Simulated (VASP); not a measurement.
All values below come from r2SCAN meta-GGA, VASP's PBE PAW potentials (set 64) (plane waves; VASP).

Input for VASP

INCAR:
```
# general
SYSTEM   =  FeGe
PREC     =  Accurate
ENCUT    =  400
LREAL    =  .False.   # projection in real space or not
LASPH    =  .True.

# electronic loop
EDIFF    =  1E-6
NELM     =  100
ALGO     =  Normal
LMAXMIX  =  4   # l cut-off of mixed one-centre charges
LMIXTAU  =  .True.

# smearing
ISMEAR   =  1   # Methfessel-Paxton
SIGMA    =  0.1

# functional
METAGGA  =  R2SCAN

# spin
ISPIN    =  2   # spin-polarised

# ions
IBRION   =  2
NSW      =  60   # most ionic steps
ISIF     =  3   # ions, shape and volume
EDIFFG   =  -0.02   # ionic stop

# output
LWAVE    =  .False.
LCHARG   =  .False.
LORBIT   =  10
```

POSCAR:
```
FeGe
1
    4.9904369898    -0.0000000000    -0.0000000000
   -2.4952184949     4.3218456478     0.0000000000
    0.0000000000     0.0000000000     4.1021300718
Fe Ge
3 3
Direct
  0.5000000000   1.0000000000   1.0000000000
  0.5000000000   0.5000000000   1.0000000000
  1.0000000000   0.5000000000   1.0000000000
  1.0000000000   1.0000000000   1.0000000000
  0.3333330000   0.6666670000   0.5000000000
  0.6666670000   0.3333330000   0.5000000000
```

KPOINTS:
```
Regular mesh
0
Gamma
  7 7 7
0 0 0
```

POTCAR, in this order: Fe Ge_d (PBE.64 set). Program: vasp_std. The INCAR's line for the spin-polarised start is left out here.

The resulting files:

File OUTCAR:
```
 ion  position               nearest neighbor table
   1  0.500  0.000  0.000-   4 2.50   4 2.50   2 2.50   2 2.50   3 2.50   3 2.50   6 2.51   5 2.51
                             6 2.51   5 2.51
   2  0.500  0.500  0.000-   3 2.50   3 2.50   4 2.50   1 2.50   1 2.50   4 2.50   6 2.51   5 2.51
                             6 2.51   5 2.51
   3  0.000  0.500  0.000-   2 2.50   2 2.50   4 2.50   4 2.50   1 2.50   1 2.50   6 2.51   5 2.51
                             6 2.51   5 2.51
   4  0.000  0.000  0.000-   1 2.50   1 2.50   3 2.50   3 2.50   2 2.50   2 2.50
   5  0.333  0.667  0.500-   3 2.51   3 2.51   1 2.51   1 2.51   2 2.51   2 2.51   6 2.88   6 2.88
                             6 2.88
   6  0.667  0.333  0.500-   3 2.51   3 2.51   1 2.51   1 2.51   2 2.51   2 2.51   5 2.88   5 2.88
                             5 2.88
  LATTYP: Found a hexagonal cell.
 ALAT       =     4.9904369898
 C/A-ratio  =     0.8219981697
 Subroutine PRICEL returns:
 Original cell was already a primitive cell.
 Subroutine GETGRP returns: Found 24 space group operations
The static configuration has the point symmetry D_6h.
The dynamic configuration has the point symmetry D_6h.
The overall configuration has the point symmetry D_6h.
 Subroutine INISYM returns: Found 24 space group operations
 Subroutine IBZKPT returns following result:
 Found     32 irreducible k-points:

 Following reciprocal coordinates:
            Coordinates               Weight
  0.000000  0.000000  0.000000      1.000000
  0.142857  0.000000  0.000000      6.000000
  0.285714 -0.000000  0.000000      6.000000
  0.428571 -0.000000  0.000000      6.000000
  0.142857  0.142857  0.000000      6.000000
  0.285714  0.142857  0.000000     12.000000
  0.428571  0.142857  0.000000      6.000000
  0.285714  0.285714  0.000000      6.000000
  0.000000  0.000000  0.142857      2.000000
  0.142857  0.000000  0.142857     12.000000
  0.285714 -0.000000  0.142857     12.000000
  0.428571 -0.000000  0.142857     12.000000
  0.142857  0.142857  0.142857     12.000000
...
```

OSZICAR:
```
       N       E                     dE             d eps       ncg     rms          rms(c)
DAV:   1     0.573211922168E+03    0.57321E+03   -0.25657E+04  6192   0.356E+03
DAV:   2     0.258006748837E+02   -0.54741E+03   -0.52442E+03  5376   0.796E+02
DAV:   3    -0.873138296937E+02   -0.11311E+03   -0.10795E+03  5418   0.235E+02
DAV:   4    -0.947286419218E+02   -0.74148E+01   -0.72669E+01  6552   0.697E+01
DAV:   5    -0.949196633719E+02   -0.19102E+00   -0.19036E+00  6382   0.118E+01    0.239E+01
DAV:   6    -0.935057324856E+02    0.14139E+01   -0.10038E+02  6464   0.933E+01    0.308E+01
DAV:   7    -0.845001059918E+02    0.90056E+01   -0.28318E+01  6444   0.579E+01    0.667E+00
DAV:   8    -0.846389543872E+02   -0.13885E+00   -0.34714E+00  7238   0.102E+01    0.472E+00
DAV:   9    -0.846915083400E+02   -0.52554E-01   -0.38831E-01  5936   0.592E+00    0.231E+00
DAV:  10    -0.847141469294E+02   -0.22639E-01   -0.10565E-01  6776   0.325E+00    0.127E+00
DAV:  11    -0.847154712431E+02   -0.13243E-02   -0.23679E-02  6574   0.177E+00    0.643E-01
DAV:  12    -0.847161732075E+02   -0.70196E-03   -0.86468E-03  6866   0.711E-01    0.171E-01
DAV:  13    -0.847167354076E+02   -0.56220E-03   -0.18551E-03  5992   0.347E-01    0.776E-02
DAV:  14    -0.847167809779E+02   -0.45570E-04   -0.22771E-04  6758   0.140E-01    0.356E-02
DAV:  15    -0.847167808700E+02    0.10789E-06   -0.40533E-05  6232   0.605E-02    0.193E-02
DAV:  16    -0.847167777985E+02    0.30714E-05   -0.60700E-06  5338   0.366E-02    0.650E-03
DAV:  17    -0.847167761340E+02    0.16645E-05   -0.19088E-06  3960   0.154E-02    0.327E-03
DAV:  18    -0.847167763062E+02   -0.17213E-06   -0.56812E-07  2830   0.955E-03
   1 F= -.84716776E+02 E0= -.84716308E+02  d E =-.847168E+02  mag=     6.7286
```

### OUTCAR
```
------------------------ aborting loop because EDIFF is reached ----------------------------------------
  FORCE on cell =-STRESS in cart. coord.  units (eV):
  Direction    XX          YY          ZZ          XY          YZ          ZX
  --------------------------------------------------------------------------------------
  Total       -0.0772007     -0.0772007      0.0287507     -0.0000000      0.0000000      0.0000000
  in kB       -1.3980231     -1.3980234      0.5206451     -0.0000000      0.0000000      0.0000000
  external PRESSURE =      -0.7584672 kB  Pullay stress =       0.0000000 kB
  volume of cell :       88.47
      direct lattice vectors                 reciprocal lattice vectors
     4.990436990  0.000000000  0.000000000     0.200383253  0.115691314  0.000000000
    -2.495218495  4.321845648  0.000000000     0.000000000  0.231382627  0.000000000
     0.000000000  0.000000000  4.102130072     0.000000000  0.000000000  0.243775790
 POSITION                                       TOTAL-FORCE (eV/Angst)
 -----------------------------------------------------------------------------------
      2.49522      0.00000      0.00000         0.000000      0.000000      0.000000
      1.24761      2.16092      0.00000         0.000000      0.000000      0.000000
     -1.24761      2.16092      0.00000         0.000000      0.000000      0.000000
      0.00000      0.00000      0.00000         0.000000      0.000000      0.000000
     -0.00000      2.88123      2.05107         0.000000     -0.000000      0.000000
      2.49522      1.44061      2.05107        -0.000000      0.000000      0.000000
 -----------------------------------------------------------------------------------
    total drift:                                0.000000      0.000000      0.000000
  FREE ENERGIE OF THE ION-ELECTRON SYSTEM (eV)
  ---------------------------------------------------
  free  energy   TOTEN  =       -84.7167763062 eV

  energy  without entropy=      -84.7153722010  energy(sigma->0) =      -84.71630827

 total charge

# of ion       s       p       d       tot
------------------------------------------
    1        0.438   0.583   6.328   7.349
    2        0.438   0.583   6.328   7.349
    3        0.438   0.583   6.328   7.349
    4        1.139   1.186  10.043  12.369
    5        1.115   1.206  10.070  12.391
    6        1.115   1.206  10.070  12.391
--------------------------------------------------
tot          4.685   5.346  49.166  59.197

 magnetization (x)

# of ion       s       p       d       tot
------------------------------------------
    1        0.010  -0.008   2.372   2.375
    2        0.010  -0.008   2.372   2.375
    3        0.010  -0.008   2.372   2.375
    4        0.012  -0.121   0.000  -0.109
    5        0.008  -0.085  -0.005  -0.082
    6        0.008  -0.085  -0.005  -0.082
--------------------------------------------------
tot          0.058  -0.315   7.108   6.851

 reached required accuracy - stopping structural energy minimisation
```
(Selected blocks of OUTCAR.)

The run starts ferromagnetic, with 2.4 μB on each Fe and -0.1 μB on each Ge, and stays so. Real FeGe in this structure is antiferromagnetic, with ferromagnetic Fe layers that alternate along c. This cell holds one Fe layer and can't show that order, so the energy and moments are those of the ferromagnetic state.

The structure comes from a computed database's FeGe entry (P6/mmm); how it stands against other phases isn't given here. It was relaxed first. The start is the result of an earlier pass.
